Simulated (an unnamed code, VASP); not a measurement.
## Ta2WCSeS3 (Ta2CS2 MXene under 2H-WSSe, AC) in two plane-wave programs

One calculation is typed for both programs; each brings its own data sets. How far apart do they land? Of the first pair: The structure shown is the start of the unnamed-code relaxation below; VASP solves that cell, so the two are compared at the walk's first step.

Calculated with the unnamed code; plane waves, with VASP 6.6.1 beside it; LDA.

## 1. Starting point

The cell holds 8 atoms: 3 S, 2 Ta, 1 C, 1 Se and 1 W. Cell: a = 3.238 Å, b = 3.238 Å, c = 56.571 Å, α = 90.0°, β = 90.0°, γ = 120.0°. Vacuum lies along c.

## 2. The unnamed code: relaxation, LDA

The unnamed code runs on its default PAW (the set named soft_2) files.

The two programs are compared at the cell with which this relaxation starts, whose forces are those of its first step.

input.yaml

```yaml
crystal:
  lattice:
    - [3.23804, 0.0, 0.0]
    - [-1.61902, 2.8042248985, 0.0]
    - [0.0, 0.0, 56.5712108869]
  atoms:
    - { symbol: S, position: [0.3333333333, 0.6666666667, 0.3871227018] }
    - { symbol: Ta, position: [0.6666666667, 0.3333333333, 0.4186806937] }
    - { symbol: C, position: [0.0, 0.0, 0.4411819837] }
    - { symbol: Ta, position: [0.3333333333, 0.6666666667, 0.4636832736] }
    - { symbol: S, position: [0.6666666667, 0.3333333333, 0.4952412656] }
    - { symbol: Se, position: [0.0, 0.0, 0.5491556145] }
    - { symbol: W, position: [0.6666666667, 0.3333333333, 0.5829310968] }
    - { symbol: S, position: [0.0, 0.0, 0.6128772982] }
  periodic: [true, true, false]
kpoints:
  mp_grid: { grid: [12, 12, 1] }
hamiltonian:
  xc: lda
scf:
  occupations: { method: fermi_dirac, width: 0.05 }
  convergence: { dr2_threshold: 1.0e-09 }
relax:
  f_tol: 0.004
  max_steps: 90
  cell: {}
output:
  write_potential: true
  write_density: true
  volumetric_format: npy
```

Started as:

```sh
dft run input.yaml --threads 4 --pin off --max-ram 12288MiB --backend cpu --events-out ev --progress --plain --runs-dir out
```

Numbers of over 12 decimals in the logs are rounded to 6 here.

What it wrote:

```text
Warning: relax.cell: scf.convergence.dr2_threshold = 1e-9 eV is looser than the 1.54282879719e-10 eV advised for a relaxation that steers and ends on the stress (1e-10 eV for each atom of the cell: 8, times the square of relax.cell.stress_2d_tol = 0.05 N/m over 22.8 Å (the atoms' height at the walk's start and 5 Å past either face), 2.196e-2 GPa, over a crystal's default 0.05). What an SCF threshold leaves in a stress goes as its square root, and in the free energy as the threshold itself, and one threshold admits the most on a small cell: [figures from the program's tests cut] Set scf.convergence.dr2_threshold to 1.54282879719e-10 eV or tighter. [rest of the remark cut]
Engine: dft, aarch64-unknown-linux-gnu
Pseudopotentials: kind: paw
Pseudopotential: S, paw, valence charge 6, recommended cutoff 420 eV (normal), S.paw
Pseudopotential: Ta, paw, valence charge 13, recommended cutoff 420 eV (normal), Ta.paw
Pseudopotential: C, paw, valence charge 4, recommended cutoff 420 eV (normal), C.paw
Pseudopotential: Se, paw, valence charge 16, recommended cutoff 420 eV (normal), Se.paw
Pseudopotential: W, paw, valence charge 14, recommended cutoff 420 eV (normal), W.paw
Functional definition: SPW92
  exchange = slater_x
  correlation = pw_c
Crystal: 8 atoms, lattice volume = 513.677 Å³
Basis set: ecut = 420 eV, 10233 PW (Γ)
Bands: 47, of which v1, the nominal top of the filled ones, is band 39 counted from 1 (38 counted from 0)
Symmetry: 6 space group operations
Space group: P3m1 (ITA 156), of the structure as read, at distance tolerance 8.0e-5 Å
k-points: 19 of 144 (time reversal used)
Non-local potential: S, projectors of the file, l = 0: 2, l = 1: 2, l = 2: 2
Non-local potential: Ta, projectors of the file, l = 0: 3, l = 1: 2, l = 2: 2, l = 3: 1
Non-local potential: C, projectors of the file, l = 0: 2, l = 1: 2, l = 2: 1
Non-local potential: Se, projectors of the file, l = 0: 2, l = 1: 2, l = 2: 3, l = 3: 1
Non-local potential: W, projectors of the file, l = 0: 3, l = 1: 2, l = 2: 2, l = 3: 1
PAW form: soft (Blöchl's): semilocal exchange-correlation on the pseudo side does not see the compensation charge
PAW frozen core: S, regenerated for the run's functional, and the local potential with it (the file was generated under x = pbe(κ = 0.804, μ = 0.219515), c = pbe(β = 0.066725))
PAW frozen core: Ta, regenerated for the run's functional, and the local potential with it (the file was generated under x = pbe(κ = 0.804, μ = 0.219515), c = pbe(β = 0.066725))
PAW frozen core: C, regenerated for the run's functional, and the local potential with it (the file was generated under x = pbe(κ = 0.804, μ = 0.219515), c = pbe(β = 0.066725))
PAW frozen core: Se, regenerated for the run's functional, and the local potential with it (the file was generated under x = pbe(κ = 0.804, μ = 0.219515), c = pbe(β = 0.066725))
PAW frozen core: W, regenerated for the run's functional, and the local potential with it (the file was generated under x = pbe(κ = 0.804, μ = 0.219515), c = pbe(β = 0.066725))
PAW one-centre angular grid: S, 110 points (default); XC on 64 Gauss nodes
PAW one-centre angular grid: Ta, 590 points (default); XC on 64 Gauss nodes
PAW one-centre angular grid: C, 110 points (default); XC on 64 Gauss nodes
PAW one-centre angular grid: Se, 590 points (default); XC on 64 Gauss nodes
PAW one-centre angular grid: W, 590 points (default); XC on 64 Gauss nodes
Initial density: superposition of atomic densities (neutral atoms: chi_scale 0, normalization atom), corrected by the library's trained network
Initial wavefunctions: pseudopotential atomic-orbital guess
Functional: x = slater, c = lda
SCF iter   1: F=—  HF=-37735.788132 eV  |F-HF|=—  |Δ(HF+E_count)|=         —  Δρ=5.24e-3  dr2=5.74e-1  ethr=1.77e-3  ⟨swp⟩=12.8  Hψ=5603  notcnv=0  defer=1
preconditioner: auto → LDOS  [metal: Δε(μ)=0.057 eV  Ē_g=7.467 eV  σ=0.050 eV  W_gap=0.27  n_scr=34 (ndim 8)  ℏωp=10.9 eV  f_vac=0.711  D(μ)=1.88/eV (n_scr^D=14)  β→1.0]
SCF iter   2: F=—  HF=-37736.293266 eV  |F-HF|=—  |Δ(HF+E_count)|=   5.05e-1  Δρ=1.15e-2  dr2=5.08e0  ethr=7.36e-4  ⟨swp⟩=5.4  Hψ=2141  notcnv=0  defer=24  recentre
SCF iter   3: F=—  HF=-37735.743798 eV  |F-HF|=—  |Δ(HF+E_count)|=   5.49e-1  Δρ=2.66e-3  dr2=1.96e-1  ethr=7.36e-4  ⟨swp⟩=5.4  Hψ=2140  notcnv=0  defer=22
[...]
eigensolver tolerance schedule: the retry pair's looser diagonalisation over-reported the residual by 951.07 of it (diagonalisation noise at 0.11 of the residual, at the tolerance the schedule requests for it); recorded, not acted on — ethr = c·dr2/N_el stays at c = 1.0e-1
SCF iter   2: F=—  HF=-37737.172159 eV  |F-HF|=—  |Δ(HF+E_count)|=   4.35e-5  Δρ=3.10e-6  dr2=7.68e-8  ethr=3.31e-10  ⟨swp⟩=5.4  Hψ=3184  notcnv=0
SCF iter   3: F=—  HF=-37737.172159 eV  |F-HF|=—  |Δ(HF+E_count)|=   2.16e-8  Δρ=2.34e-6  dr2=3.34e-7  ethr=9.85e-11  ⟨swp⟩=3.3  Hψ=1973  notcnv=0  recentre
SCF iter   4: F=—  HF=-37737.172159 eV  |F-HF|=—  |Δ(HF+E_count)|=   2.33e-8  Δρ=1.38e-6  dr2=7.16e-8  ethr=9.85e-11  ⟨swp⟩=3.4  Hψ=1717  notcnv=0
SCF iter   5: F=—  HF=-37737.172159 eV  |F-HF|=—  |Δ(HF+E_count)|=   5.76e-9  Δρ=4.43e-7  dr2=4.52e-9  ethr=9.18e-11  ⟨swp⟩=2.7  Hψ=1313  notcnv=0
SCF iter   6: F=-37737.172159 eV  HF=-37737.172159 eV  |F-HF|=9.02e-10  |Δ(HF+E_count)|=  3.42e-10  Δρ=1.01e-7  dr2=8.12e-11  ethr=1.28e-12  ⟨swp⟩=16.0  Hψ=9366  notcnv=0
SCF 11 converged in 6 iterations: F = -37737.172159 eV  dr2 = 8.12e-11
relax step  11: F+E_penalty+E_count = -37737.17215857 eV  Δ(F+E_penalty+E_count) = +9.533e-4 eV  max|allowed force component| = 3.052e-4 eV/Å  Δτ_max = 0.0000 Å  P = -0.006 N/m  Ω = 505.913 Å³  fix = [c, alpha, beta]  reactions: c -0.000 N/m  stress off target by 5.58e-3 N/m on what of the cell is left free  SCF on the basis re-selected at this cell (its energy is not comparable with the rows above)  (6 SCF iters)
basis re-selected at this cell: Δ(F+E_penalty+E_count) = +9.533e-4 eV, ΔP = -0.006 N/m vs the last step (what re-selecting the basis moved, of the pressure what is left beyond the Pulay correction that the steps carried, after the strain that the cell walked since its last selection, with what the two solves' SCF thresholds leave and, on support functions, any second-order correction that the steps lacked; it is no m [...]
WARN: The output density's exchange-correlation potential varies sharply where the density is thin. Do not read a vacuum level from v_tot or v_xc, or from such a field of the output density. On a cell that repeats whose density bears no net charge and no dipole along the vacuum's axis use v_es (v_loc + v_h of the components); under efield.dipole_correction with no amplitude use v_es + v_field, which holds any externa [...]
SCF converged after 6 iterations
Free energy (F): -37737.172159 eV
Harris-Foulkes:  -37737.172159 eV  (|F-HF|=9.02e-10)
Internal energy: -37737.157849 eV  (E = F + TS)
E sigma→0 (E₀):  -37737.165004 eV
Entropy (-TS):   -0.014310 eV (-1.789 meV/atom)
Fermi energy:    -5.700928 eV
--- Per-component energies (eV) ---
  E_band       = -2248.872291
  E_kinetic    = 1724.147790
  E_local      = -608106.454644  (includes V_loc(G=0)·N_el)
  E_nonlocal   = -424.880979
  E_hartree    = 302906.437690
  E_xc         = -1144.785816
  E_vxc        = -1075.779423  (∫ρ·V_xc dr)
  E_paw        = -28233.641406  (= ΣΔE_a)
  E_vpaw       = -178.780737  (= ΣTr[D̂ρ^β])
  E_aug_tail   = -0.000410  (compensation charges beyond the density's cutoff)
  E_ewald      = 295538.479182
  E_core_change = 3.540746  (= ΣΔE_core)
  E_smearing   = -0.014310  (= −TS)
  E_closure    = -0.000000  (closes the sum)
  Σ components = -37737.172159   (vs F -37737.172159, Δ=0.00e0)
--- Forces (eV/Å), atoms counted from 1 ---
  atom   1  S     -0.00000000     0.00000000     0.00023858
  atom   2  Ta    -0.00000000     0.00000000    -0.00011883
  atom   3  C     -0.00000000     0.00000000     0.00019878
  atom   4  Ta     0.00000000    -0.00000000     0.00043618
  atom   5  S      0.00000000    -0.00000000     0.00013857
  atom   6  Se    -0.00000000     0.00000000     0.00017654
  atom   7  W      0.00000000    -0.00000000     0.00015218
  atom   8  S      0.00000000     0.00000000     0.00026913
  max |Σ_I F_I| component: 1.49e-3 eV/Å
--- 2D stress c σ (N/m, compression-positive) ---
       -0.005580       0.000000      -0.000000
       -0.000000      -0.005580       0.000000
       -0.000000       0.000000      -0.000000
  P = ½ c Tr σ = -0.0056 N/m
--- Band table (eV; the first three rows and the last of 19) ---
  k-point 0: bands = [... 35 lower, -6.4535, -6.4535, -6.0485, -5.8437, -5.8437, -5.6148, -3.8548, -3.8548, ... 4 higher]
  k-point 1: bands = [... 35 lower, -6.9189, -6.9155, -6.2480, -5.9323, -5.4739, -5.2246, -3.8823, -3.6665, ... 4 higher]
  k-point 2: bands = [... 35 lower, -7.3079, -7.0674, -6.7470, -6.2335, -5.1620, -4.8529, -3.8338, -3.5203, ... 4 higher]
  k-point 18: bands = [... 35 lower, -8.8789, -8.2208, -5.9358, -4.8156, -4.8106, -4.7739, -4.1726, -2.8426, ... 4 higher]
  the weakly bound empty levels are not read free of the cell's end (no_gap_told)
--- Relaxed structure (10 steps of the walk, 10 accepted, 1 SCFs on fresh bases) ---
  F+E_penalty+E_count = -37737.17215857 eV   max|allowed force component| = 3.052e-4 eV/Å   (the final SCF, on the basis selected at the relaxed cell)
  cell:  # Å, volume = 505.9132 Å³
    - [3.213475, 0, 0]
    - [-1.606738, 2.782951, 0]
    - [0, 0, 56.5712108869]
  atoms:
    - { symbol: S, position: [0.333333, 0.666667, 0.395977] }
    - { symbol: Ta, position: [0.666667, 0.333333, 0.424619] }
    - { symbol: C, position: [-1.1796825671081512e-17, -1.8503717076813695e-17, 0.445340] }
    - { symbol: Ta, position: [0.333333, 0.666667, 0.466147] }
    - { symbol: S, position: [0.666667, 0.333333, 0.494781] }
    - { symbol: Se, position: [-3.1147545228963164e-17, -1.8503717076816702e-17, 0.545832] }
    - { symbol: W, position: [0.666667, 0.333333, 0.575690] }
    - { symbol: S, position: [-4.9419939540478134e-17, -1.8503717076816702e-17, 0.602488] }
```

Wall time 3.3 min (4 threads of Arm Neoverse V1, shared host); peak memory 1.1 GiB.

Reading the cycles: dr2 is the Hartree energy of the density residual (eV), the measure of convergence; HF is the Harris–Foulkes estimate of the energy, which meets the free energy F at convergence.

(Part 1 of 2 ends here.)

[Lines on the potential files, build, host, timing and source positions are cut from VASP's logs without a mark.]

[Logs are printed without paths, hosts, clocks, repeated set-up lines and the standing remarks that a program may print on its own settings, such as how far it seeks lower states.]

[Hosts, paths, dates, database ids (printed as entryN), source tags and the programs' standing remarks are cut or masked in the printed files.]

[VASP runs that did not converge can be left out without a line of their own.]
